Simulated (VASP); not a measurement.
OSZICAR of a VASP run on FeBiO3 (space group R3c):

### OSZICAR
```
       N       E                     dE             d eps       ncg     rms          rms(c)
DAV:   1     0.554715190199E+03    0.55472E+03   -0.24129E+04  2792   0.866E+02
DAV:   2    -0.186428945456E+02   -0.57336E+03   -0.53503E+03  3036   0.311E+02
DAV:   3    -0.789815689316E+02   -0.60339E+02   -0.59021E+02  3065   0.115E+02
DAV:   4    -0.806119221341E+02   -0.16304E+01   -0.16207E+01  3066   0.198E+01
DAV:   5    -0.806534750036E+02   -0.41553E-01   -0.41535E-01  3442   0.282E+00    0.316E+01
DAV:   6    -0.692468547164E+02    0.11407E+02   -0.41799E+01  3504   0.695E+01    0.265E+01
DAV:   7    -0.692986764190E+02   -0.51822E-01   -0.41870E+00  2950   0.136E+01    0.153E+01
DAV:   8    -0.690911635841E+02    0.20751E+00   -0.15507E+00  3379   0.745E+00    0.787E+00
DAV:   9    -0.688224952263E+02    0.26867E+00   -0.87830E-01  3235   0.936E+00    0.290E+00
DAV:  10    -0.688304150284E+02   -0.79198E-02   -0.78294E-02  3052   0.217E+00    0.661E-01
DAV:  11    -0.688290466959E+02    0.13683E-02   -0.12402E-02  2980   0.929E-01    0.310E-01
DAV:  12    -0.688303139138E+02   -0.12672E-02   -0.39245E-03  2127   0.417E-01    0.162E-01
DAV:  13    -0.688303554265E+02   -0.41513E-04   -0.62051E-04  1501   0.235E-01
   1 F= -.68830355E+02 E0= -.68830355E+02  d E =-.227589E-17  mag=    10.0000
```

Problem. Which electronic solver shows in the log?

Solution. It is blocked Davidson (ALGO = Normal, or the opening steps of other solvers). The INCAR had ALGO = Normal.

Problem. How was spin treated?

Solution. Collinear spin (ISPIN = 2): the summary line carries one mag value, 10.00 μB in the cell.

Problem. Can the final energy be trusted as converged?

Solution. Only as far as the electronic loop goes: the last change in energy is below EDIFF. The energy is not converged with the basis, since ENCUT = 200 eV (400 eV in the base run) is far too low for an oxide, so it should not be used as a physical result. The loop stopped with EDIFF = 1E-03, NELM = 100 (LDA (Ceperley-Alder, Perdew-Zunger) + U (Dudarev), plane waves, VASP's LDA PAW potentials (set 64)).   The run has a spin-polarised start. It ended ferromagnetic, whereas real BiFeO3 is an antiferromagnet. Other spin orders were not tried in this run.

The structure comes from a computed database's FeBiO3 entry; how it stands against other phases isn't given here. The cell was not relaxed at this level. The run is one of a series of settings (EDIFF = 1E-03, ENCUT = 200, GGA removed, KPOINTS 4×4×4 Γ-centred mesh, POTCAR Fe Bi_d O (LDA.64 set) against the base run), some of them coarse on purpose.
